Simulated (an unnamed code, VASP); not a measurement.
# Cross-check of CuF between VASP and the unnamed code

Aim: how closely do two programs agree when they are given the same cell, functional and k mesh? The cell is generated by rule, not measured, and may not be a known phase. The cell is taken from a series of runs on this material, whose earlier steps may have relaxed, scaled, displaced or heated it; both programs get it as it stands.

Program: the unnamed code. Level of theory: plane waves, with VASP 6.6.1 beside it; r2SCAN. Results are calculated unless marked as measured.

The structure was built from a prototype and need not be the compound's stable phase.

**1. Starting point**

The structure is orthorhombic, space group Cmme (No. 67). The conventional cell has a = 5.477 Å, b = 10.954 Å, c = 2.738 Å, α = 90.00°, β = 90.00°, γ = 90.00°. Cu has 4 F at 2.08 Å nearest. Nearest to Cu lie 4 F at 2.08 Å. F has 4 Cu at 2.08 Å nearest. Farther neighbours and most contacts between anions are not listed.

**2. VASP: single point, r2SCAN**

With cell and atoms fixed, the geometry can't cause a difference; cores, projectors, grids and the points listed under the comparison can.

Lines of VASP's logs that name or quote its potential files are left out.

Contents of INCAR:

```
SYSTEM = CuF
PREC = Accurate
ENCUT = 770
EDIFF = 1E-06
NELM = 120
ISMEAR = 1
SIGMA = 0.15
LREAL = .FALSE.
ALGO = Normal
METAGGA = R2SCAN
LASPH = .TRUE.
NBANDS = 64
LORBIT = 11
LWAVE = .FALSE.
LCHARG = .FALSE.
ISIF = 2
GGA_COMPAT = .FALSE.
LMIXTAU = .TRUE.
KPAR = 2
```

Contents of POSCAR:

```
CuF
1.0
   -2.7384665451      0.0000000000      0.0000000000
    0.0000000000      0.0000000000     -5.4769330902
    0.0000000000     -5.4769330902     -2.7384665451
Cu F
4 4
Direct
    0.0000000000      0.7500000000      0.5000000000
    0.0000000000      0.2500000000      0.5000000000
    0.0000000000      0.5000000000      0.0000000000
    0.0000000000      0.0000000000      0.0000000000
    0.2808992770      0.6250000000      0.2500000000
    0.7191007230      0.1250000000      0.2500000000
    0.7191007230      0.3750000000      0.7500000000
    0.2808992770      0.8750000000      0.7500000000
```

Contents of KPOINTS:

```
Automatic mesh
0
Gamma
12 6 6
0 0 0
```

PAW data sets: Cu_sv_GW and F (PBE family, release 64).

The run is started by

```console
> mpirun -np 2 vasp_std
```

Numbers of over 12 decimals in the logs are rounded to 6 here.

The log of the run:

```text
[banner, memory and clock lines left out]
running    2 mpi-ranks, on    1 nodes
 distrk:  each k-point on    1 cores,    2 groups
 distr:  one band on    1 cores,    1 groups

 POSCAR found type information on POSCAR CuF
 POSCAR found :  2 types and       8 ions
|                                                                             |
|               ----> ADVICE to this user running VASP <----                  |
|                                                                             |
|     You enforced a specific xc type in the INCAR file but a different       |
|     [... a line on the potential file left out ...]
|     I HOPE YOU KNOW WHAT YOU ARE DOING!                                     |
|                                                                             |

 LDA part: xc-table for (None), standard interpolation
 POSCAR, INCAR and KPOINTS ok, starting setup
 FFT: planning ... GRIDC
 FFT: planning ... GRID_SOFT
 FFT: planning ... GRID
 WAVECAR not read
 entering main loop
       N       E                     dE             d eps       ncg     rms          rms(c)
DAV:   1     0.317996757127E+04    0.31800E+04   -0.69281E+04 17048   0.616E+03
DAV:   2     0.599412983916E+03   -0.25806E+04   -0.23974E+04 17672   0.163E+03
DAV:   3    -0.294430158469E+02   -0.62886E+03   -0.58232E+03 22960   0.103E+03
DAV:   4    -0.874180301515E+02   -0.57975E+02   -0.55388E+02 22960   0.390E+02
DAV:   5    -0.912629875782E+02   -0.38450E+01   -0.37667E+01 22544   0.971E+01    0.126E+01
DAV:   6    -0.782942190842E+02    0.12969E+02   -0.54615E+01 19368   0.261E+02    0.137E+01
DAV:   7    -0.656390382663E+02    0.12655E+02   -0.12711E+01 18408   0.153E+02    0.473E+00
DAV:   8    -0.630922801115E+02    0.25468E+01   -0.25514E+00 20392   0.552E+01    0.181E+00
DAV:   9    -0.629392732083E+02    0.15301E+00   -0.61045E-01 19584   0.316E+01    0.106E+00
DAV:  10    -0.631145730844E+02   -0.17530E+00   -0.14821E-01 19712   0.166E+01    0.935E-01
DAV:  11    -0.632805011591E+02   -0.16593E+00   -0.18469E-01 18664   0.146E+01    0.601E-01
DAV:  12    -0.632336887285E+02    0.46812E-01   -0.22282E-02 21288   0.348E+00    0.216E-01
DAV:  13    -0.633128790328E+02   -0.79190E-01   -0.20147E-02 17952   0.243E+00    0.981E-02
DAV:  14    -0.633124907228E+02    0.38831E-03   -0.90314E-04 21576   0.796E-01    0.651E-02
DAV:  15    -0.633125370299E+02   -0.46307E-04   -0.42902E-04 19704   0.515E-01    0.206E-02
DAV:  16    -0.633130288656E+02   -0.49184E-03   -0.33937E-04 18560   0.347E-01    0.920E-03
DAV:  17    -0.633133122233E+02   -0.28336E-03   -0.75153E-05 20136   0.124E-01    0.871E-03
DAV:  18    -0.633133363497E+02   -0.24126E-04   -0.96372E-06 13696   0.942E-02    0.494E-03
DAV:  19    -0.633133441273E+02   -0.77777E-05   -0.75012E-07  8400   0.314E-02    0.807E-04
DAV:  20    -0.633133433158E+02    0.81158E-06   -0.49685E-07  8072   0.255E-02
   1 F= -.63313343E+02 E0= -.63318270E+02  d E =0.147792E-01
```

From OUTCAR (step 2):

```text
ion  position               nearest neighbor table
   1  0.000  0.750  0.500-   5 2.08   6 2.08   7 2.08   8 2.08
   2  0.000  0.250  0.500-   5 2.08   6 2.08   7 2.08   8 2.08
   3  0.000  0.500  0.000-   5 2.08   6 2.08   7 2.08   8 2.08
   4  0.000  0.000  0.000-   5 2.08   6 2.08   7 2.08   8 2.08
   5  0.281  0.625  0.250-   1 2.08   2 2.08   3 2.08   4 2.08
   6  0.719  0.125  0.250-   1 2.08   2 2.08   3 2.08   4 2.08
   7  0.719  0.375  0.750-   1 2.08   2 2.08   3 2.08   4 2.08
   8  0.281  0.875  0.750-   1 2.08   2 2.08   3 2.08   4 2.08

  LATTYP: Found a base centered orthorhombic cell.
 ALAT       =     5.4769330902
 B/A-ratio  =     2.0000000000
 C/A-ratio  =     0.5000000000

 Subroutine GETGRP returns: Found  8 space group operations
 (whereof  4 operations were pure point group operations)

The static configuration has the point symmetry C_2h.
 The point group associated with its full space group is D_2h.

 Found     91 irreducible k-points:

   k-points           NKPTS =     91   k-points in BZ     NKDIM =     91   number of bands    NBANDS=     64

   dimension x,y,z NGX =    28 NGY =   50 NGZ =   56
   dimension x,y,z NGXF=    56 NGYF=  100 NGZF=  112

   ENCUT  =  770.0 eV  56.59 Ry    7.52 a.u.   6.20 12.39 13.85*2*pi/ulx,y,z

   NELECT =     104.0000    total number of electrons

 k-points in reciprocal lattice and weights: Automatic mesh
   0.00000000  0.00000000  0.00000000       0.002
   0.08333333  0.00000000  0.00000000       0.005
   0.16666667  0.00000000  0.00000000       0.005
   0.25000000  0.00000000  0.00000000       0.005
   0.33333333  0.00000000  0.00000000       0.005
   0.41666667  0.00000000  0.00000000       0.005
   0.50000000  0.00000000  0.00000000       0.002
   0.00000000  0.16666667  0.00000000       0.009
   0.08333333  0.16666667  0.00000000       0.019
[...]
0.41666667  0.00000000  0.50000000       0.005
   0.50000000  0.00000000  0.50000000       0.002

 average (electrostatic) potential at core
       1 -95.5312       2 -95.5312       3 -95.7810       4 -95.7810       5 -79.9918
       6 -79.9918       7 -79.9918       8 -79.9918

 E-fermi :   5.3733

 k-point     1 :       0.0000    0.0000    0.0000
  band No.  band energies     occupation
    ...
     48       4.8036      2.00000
     49       4.8161      2.00000
     50       4.8435      2.00001
     51       4.9477      2.00045
     52       5.0069      2.00298
     53       5.4745      0.09869
     54      10.1857      0.00000
     55      10.3936      0.00000
     56      10.4414      0.00000
     57      10.5915      0.00000
    ...

 k-point     2 :       0.0833    0.0000    0.0000
  band No.  band energies     occupation
    ...
     48       4.7986      2.00000
     49       4.8152      2.00000
     50       4.8796      2.00003
     51       5.0164      2.00391
     52       5.0358      2.00656
     53       5.4612      0.17297
     54      10.4153      0.00000
     55      10.4464      0.00000
     56      10.4671      0.00000
     57      10.5721      0.00000
    ...

 k-point     3 :       0.1667    0.0000    0.0000
  band No.  band energies     occupation
    ...
     48       4.7890      2.00000
     49       4.8117      2.00000
     50       5.0179      2.00407
     51       5.1017      2.02804
     52       5.2726      1.89917
     53       5.4239      0.46351
     54      10.4890      0.00000
     55      10.5313      0.00000
     56      10.5556      0.00000
     57      11.1549      0.00000
    ...

  Total        1.8374025      6.2612387      5.9443070      0.0000000      0.0000000     -0.0000000
  in kB       35.8370757    122.1204888    115.9389877      0.0000000      0.0000000     -0.0000000
  external PRESSURE =      91.2988507 kB  Pullay stress =       0.0000000 kB

  energy-cutoff  :      770.00
  volume of cell :       82.15
      direct lattice vectors                 reciprocal lattice vectors
    -2.738466545  0.000000000  0.000000000    -0.365167872  0.000000000  0.000000000
     0.000000000  0.000000000 -5.476933090     0.000000000  0.091291968 -0.182583936
     0.000000000 -5.476933090 -2.738466545     0.000000000 -0.182583936  0.000000000

 POSITION                                       TOTAL-FORCE (eV/Angst)
 -----------------------------------------------------------------------------------
      0.00000     -2.73847     -5.47693         0.000000     -0.000000      0.000000
      0.00000     -2.73847     -2.73847         0.000000     -0.000000      0.000000
      0.00000      0.00000     -2.73847         0.000000     -0.000000     -0.000000
      0.00000      0.00000      0.00000         0.000000     -0.000000     -0.000000
     -0.76923     -1.36923     -4.10770        -0.212885      0.055313     -0.000000
     -1.96923     -1.36923     -1.36923         0.212885      0.055313     -0.000000
     -1.96923     -4.10770     -4.10770         0.212885     -0.055313     -0.000000
     -0.76923     -4.10770     -6.84617        -0.212885     -0.055313     -0.000000
 -----------------------------------------------------------------------------------
    total drift:                                0.000000      0.000000     -0.000000

  FREE ENERGIE OF THE ION-ELECTRON SYSTEM (eV)
  ---------------------------------------------------
  free  energy   TOTEN  =       -63.3133433158 eV

  energy  without entropy=      -63.3281225284  energy(sigma->0) =      -63.31826972

 total charge
# of ion       s       p       d       f       tot
--------------------------------------------------
    1        2.133   6.184   9.181   0.006  17.504
    2        2.133   6.184   9.181   0.006  17.504
    3        2.145   6.176   9.161   0.006  17.487
    4        2.145   6.176   9.161   0.006  17.487
    5        1.747   4.350   0.000   0.000   6.097
    6        1.747   4.350   0.000   0.000   6.097
    7        1.747   4.350   0.000   0.000   6.097
    8        1.747   4.350   0.000   0.000   6.097
--------------------------------------------------
tot         15.543  42.121  36.684   0.023  94.371

[... 3 further parts left out ...]
```

This run has no spin polarisation, so a moment on Cu, if there is one, isn't seen. Oxides and halides of Cu are often magnetic insulators, and a metal at this level, without U or exact exchange, may be an artefact.

**3. The unnamed code: single point, r2SCAN**

The unnamed code runs on its default PAW (the set named soft_2) files.

The same cell, functional, mesh and smearing now go to the unnamed code, which takes its cutoff from its data sets.

Contents of input.yaml:

```yaml
crystal:
  lattice:
    - [-2.7384665451, 0.0, 0.0]
    - [0.0, 0.0, -5.4769330902]
    - [0.0, -5.4769330902, -2.7384665451]
  atoms:
    - { symbol: Cu, position: [0.0, 0.75, 0.5] }
    - { symbol: Cu, position: [0.0, 0.25, 0.5] }
    - { symbol: Cu, position: [0.0, 0.5, 1.0] }
    - { symbol: Cu, position: [0.0, 1.0, 1.0] }
    - { symbol: F, position: [0.280899277, 0.625, 0.25] }
    - { symbol: F, position: [0.719100723, 0.125, 0.25] }
    - { symbol: F, position: [0.719100723, 0.375, 0.75] }
    - { symbol: F, position: [0.280899277, 0.875, 0.75] }
kpoints:
  mp_grid: { grid: [12, 6, 6] }
hamiltonian:
  xc: r2scan
scf:
  occupations: { method: methfessel_paxton, width: 0.15 }
output:
  forces: true
  stress: true
  eigenvalues: true
```

The run is started by

```console
> dft run input.yaml --threads 4 --pin off --max-ram 7168MiB --backend cpu --events-out ev --progress --plain --runs-dir out
```

The log of the run:

```text
Engine: dft, aarch64-unknown-linux-gnu
Pseudopotentials: kind: paw
Pseudopotential: Cu, paw, valence charge 19, recommended cutoff 500 eV (meta_gga), Cu.paw
Pseudopotential: F, paw, valence charge 7, recommended cutoff 500 eV (meta_gga), F.paw
Functional definition: r2SCAN
  parameter k0 = 0.174
  parameter k1 = 0.065
  parameter a1 = 4.9479
  exchange = r2scan_x(k0 = k0, k1 = k1, a1 = a1)
  correlation = r2scan_c
Crystal: 8 atoms, lattice volume = 82.145 Å³
Basis set: ecut = 500 eV, 2031 PW (Γ), exchange–correlation on 80×160×180 points (64 copies of the dense FFT grid, shifted against one another)
Bands: 63, of which v1, the nominal top of the filled ones, is band 52 counted from 1 (51 counted from 0)
Symmetry: 8 space group operations
Space group: Cmme (ITA 67), of the structure as read, at distance tolerance 4.3e-5 Å
k-points: 91 of 432
Non-local potential: Cu, projectors of the file, l = 0: 3, l = 1: 2, l = 2: 3, l = 3: 1
Non-local potential: F, projectors of the file, l = 0: 2, l = 1: 2, l = 2: 1
PAW form: soft (Blöchl's): semilocal exchange-correlation on the pseudo side does not see the compensation charge
PAW frozen core: Cu, regenerated for the run's functional (the file was generated under x = pbe(κ = 0.804, μ = 0.219515), c = pbe(β = 0.066725))
PAW frozen core: F, regenerated for the run's functional (the file was generated under x = pbe(κ = 0.804, μ = 0.219515), c = pbe(β = 0.066725))
PAW one-centre angular grid: Cu, 590 points (default); XC on 160 Gauss nodes
PAW one-centre angular grid: F, 302 points (default); XC on 160 Gauss nodes
Initial density: superposition of atomic densities (neutral atoms: chi_scale 0, normalization atom), corrected by the library's trained network
Initial wavefunctions: pseudopotential atomic-orbital guess
Functional: x = r2scan, c = r2scan; τ floored in thin density (d = 2e-4 eV/Å³)
SCF iter   1: F=—  HF=-29759.800857 eV  |F-HF|=—  |Δ(HF+E_count)|=         —  Δρ=4.46e-2  dr2=9.11e-1  dr2_τ=9.24e-2  ethr=1.77e-3  ⟨swp⟩=5.0  Hψ=18116  notcnv=0  defer=19
preconditioner: auto → Kerker (q_TF=auto, 2.838 Å⁻¹)  [metal: Δε(μ)=0.028 eV  Ē_g=13.815 eV  σ=0.150 eV  W_gap=0.15  n_scr=32 (ndim 8)  ℏωp=34.8 eV  f_vac=0.000  D(μ)=2.72/eV (n_scr^D=16)]
SCF iter   2: F=—  HF=-29759.744293 eV  |F-HF|=—  |Δ(HF+E_count)|=   5.66e-2  S|Δr|=    0.00e0  Δρ=1.18e-2  dr2=5.15e-2  dr2_τ=1.32e-2  ethr=8.76e-4  ⟨swp⟩=2.0  Hψ=8985  notcnv=0  defer=480
SCF iter   3: F=—  HF=-29759.692835 eV  |F-HF|=—  |Δ(HF+E_count)|=   5.15e-2  S|Δr|=    0.00e0  Δρ=1.18e-2  dr2=7.70e-2  dr2_τ=1.23e-3  ethr=4.96e-5  ⟨swp⟩=2.0  Hψ=10505  notcnv=0  defer=480
SCF iter   4: F=—  HF=-29759.676870 eV  |F-HF|=—  |Δ(HF+E_count)|=   1.60e-2  S|Δr|=    0.00e0  Δρ=4.11e-3  dr2=1.16e-2  dr2_τ=4.08e-4  ethr=4.96e-5  ⟨swp⟩=2.0  Hψ=7479  notcnv=0  defer=476
SCF iter   5: F=—  HF=-29759.674913 eV  |F-HF|=—  |Δ(HF+E_count)|=   1.96e-3  S|Δr|=    0.00e0  Δρ=1.97e-3  dr2=1.74e-3  dr2_τ=6.97e-5  ethr=1.11e-5  ⟨swp⟩=2.0  Hψ=7070  notcnv=0  defer=476
SCF iter   6: F=—  HF=-29759.675434 eV  |F-HF|=—  |Δ(HF+E_count)|=   5.21e-4  S|Δr|=    0.00e0  Δρ=7.38e-4  dr2=3.17e-4  dr2_τ=1.86e-5  ethr=1.67e-6  ⟨swp⟩=2.0  Hψ=7081  notcnv=0  defer=476
SCF iter   7: F=—  HF=-29759.675542 eV  |F-HF|=—  |Δ(HF+E_count)|=   1.08e-4  S|Δr|=    0.00e0  Δρ=2.18e-4  dr2=6.88e-5  dr2_τ=1.81e-6  ethr=3.05e-7  ⟨swp⟩=2.1  Hψ=6963  notcnv=0  defer=476
SCF iter   8: F=—  HF=-29759.675507 eV  |F-HF|=—  |Δ(HF+E_count)|=   3.44e-5  S|Δr|=    0.00e0  Δρ=8.74e-5  dr2=1.67e-5  dr2_τ=1.73e-7  ethr=6.62e-8  ⟨swp⟩=2.5  Hψ=7892  notcnv=0  defer=476
SCF iter   9: F=—  HF=-29759.675504 eV  |F-HF|=—  |Δ(HF+E_count)|=   2.93e-6  S|Δr|=    0.00e0  Δρ=3.80e-5  dr2=1.68e-6  dr2_τ=7.18e-8  ethr=1.61e-8  ⟨swp⟩=2.5  Hψ=7649  notcnv=0  defer=476
SCF iter  10: F=—  HF=-29759.675504 eV  |F-HF|=—  |Δ(HF+E_count)|=   3.01e-7  S|Δr|=    0.00e0  Δρ=1.70e-5  dr2=2.29e-7  dr2_τ=9.96e-9  ethr=1.62e-9  ⟨swp⟩=2.1  Hψ=7012  notcnv=0  defer=476
SCF iter  11: F=-29759.675504 eV  HF=-29759.675504 eV  |F-HF|=5.70e-8  |Δ(HF+E_count)|=   3.40e-9  S|Δr|=    0.00e0  Δρ=8.94e-6  dr2=3.86e-8  dr2_τ=2.05e-9  ethr=9.62e-11  ⟨swp⟩=8.5  Hψ=25093  notcnv=0
SCF 1 converged in 11 iterations: F = -29759.675504 eV  dr2 = 3.86e-8
  greatest PAW one-centre occupation: 1.001 electrons in one spin orbital (limit 2), on the Cu atom at site 1 (counted from 0), in its partial waves of l = 1
SCF converged after 11 iterations
Stability not checked: this state was not tested for a lower state beside it, because cold or Methfessel-Paxton smearing, or corrected tetrahedra, fill the levels in a way that the test cannot read (fill_not_monotonic; see scf.lower_state_search)
Free energy (F): -29759.675504 eV
Harris-Foulkes:  -29759.675504 eV  (|F-HF|=5.70e-8)
Internal energy: -29759.690231 eV  (E = F + TS)
E sigma→0 (E₀):  -29759.679186 eV
Entropy (-TS):   0.014727 eV (1.841 meV/atom)
Fermi energy:    11.852744 eV
--- Per-component energies (eV) ---
  E_band       = -1804.500984
  E_kinetic    = 2039.214881
  E_local      = -20007.859707  (includes V_loc(G=0)·N_el)
  E_nonlocal   = 1971.653846
  E_hartree    = 8731.684173
  E_xc         = -640.518433
  E_vxc        = -941.566084  (∫ρ·V_xc dr)
  E_paw        = -7606.723264  (= ΣΔE_a)
  E_vpaw       = -2394.581494  (= ΣTr[D̂ρ^β])
  E_aug_tail   = 0.004410  (compensation charges beyond the density's cutoff)
  E_vtau       = 65.292869  (kinetic-family band-sum trace: ∫τ·v_τ [+ j·A + Jᵃ·Aᵃ] dr)
  E_ewald      = -14245.816139
  E_core_change = -1.329998  (= ΣΔE_core)
  E_smearing   = 0.014727  (= −TS)
  E_closure    = -0.000000  (closes the sum)
  Σ components = -29759.675504   (vs F -29759.675504, Δ=0.00e0)
--- Forces (eV/Å), atoms counted from 1 ---
  atom   1  Cu     0.00000000     0.00000000     0.00000000
  atom   2  Cu     0.00000000    -0.00000000     0.00000000
  atom   3  Cu     0.00000000     0.00000000     0.00000000
  atom   4  Cu     0.00000000     0.00000000     0.00000000
  atom   5  F     -0.22074048     0.05601485    -0.00000000
  atom   6  F      0.22074048     0.05601485     0.00000000
  atom   7  F      0.22074048    -0.05601485     0.00000000
  atom   8  F     -0.22074048    -0.05601485    -0.00000000
  max |Σ_I F_I| component: 5.55e-17 eV/Å
--- Stress (GPa, compression-positive) ---
        5.634193       0.000000       0.000000
        0.000000      14.321218       0.000000
        0.000000       0.000000      13.785767
  P = ⅓ Tr σ = 11.2471 GPa (112.471 kbar)
--- Band table (eV; the first three rows and the last of 91) ---
  k-point 0: bands = [... 48 lower, 11.2902, 11.3229, 11.4228, 11.4878, 11.9540, 16.6952, 16.8712, 16.9196, ... 7 higher]
  k-point 1: bands = [... 48 lower, 11.3095, 11.3721, 11.5533, 11.5787, 11.9022, 15.3869, 16.7958, 17.0047, ... 7 higher]
  k-point 2: bands = [... 48 lower, 11.3726, 11.4584, 11.7525, 11.7698, 12.0651, 14.0901, 16.7364, 16.7756, ... 7 higher]
  k-point 90: bands = [... 48 lower, 11.4680, 11.5353, 11.5750, 11.7371, 16.4573, 16.5748, 17.1777, 17.4014, ... 7 higher]
```

The job ended after 15 s (4 threads of Arm Neoverse V1, shared host).

The run ends at a pressure of 11.25 GPa, with forces up to 0.23 eV/Å.

**4. Side by side**

Known differences besides the potentials themselves: VASP keeps PBE cores, the unnamed code makes them for the functional; VASP's data sets are picked here by the valence electrons of the unnamed code's; the cutoff is 500 eV in the unnamed code and 770 eV in VASP. Total energies have different zeros and are not compared.

Compared:

```csv
quantity,unnamed code,VASP,difference
pressure (GPa),11.25,9.13,+2.12
```

Forces (eV/Å; atoms numbered as in POSCAR):

```csv
atom,"unnamed code x, y, z","VASP x, y, z"
Cu1,"0.000, 0.000, 0.000","0.000, 0.000, 0.000"
Cu2,"0.000, 0.000, 0.000","0.000, 0.000, 0.000"
Cu3,"0.000, 0.000, 0.000","0.000, 0.000, 0.000"
Cu4,"0.000, 0.000, 0.000","0.000, 0.000, 0.000"
F5,"-0.221, 0.056, 0.000","-0.213, 0.055, 0.000"
F6,"0.221, 0.056, 0.000","0.213, 0.055, 0.000"
F7,"0.221, -0.056, 0.000","0.213, -0.055, 0.000"
F8,"-0.221, -0.056, 0.000","-0.213, -0.055, 0.000"
```

The forces differ by 3.2 meV/Å r.m.s., which is 3.6 % of the r.m.s. force of 0.090 eV/Å (both taken over all components).

**5. Results**

| Property | Result |
| --- | --- |
| difference in pressure (single point, r2SCAN) | 2.1 GPa |

The difference in pressure is 2.1 GPa (single point, r2SCAN), beyond the 1 GPa picked in this series as the mark of a large difference. What causes the difference of the single point, r2SCAN pair stays open here. How closely two codes agree says nothing of how well the functional describes the real material.

[Lines on the potential files, build, host, timing and source positions are cut from VASP's logs without a mark.]

[Logs are printed without paths, hosts, clocks, repeated set-up lines and the standing remarks that a program may print on its own settings, such as how far it seeks lower states.]

[Hosts, paths, dates, database ids (printed as entryN), source tags and the programs' standing remarks are cut or masked in the printed files.]

[VASP runs that did not converge can be left out without a line of their own.]
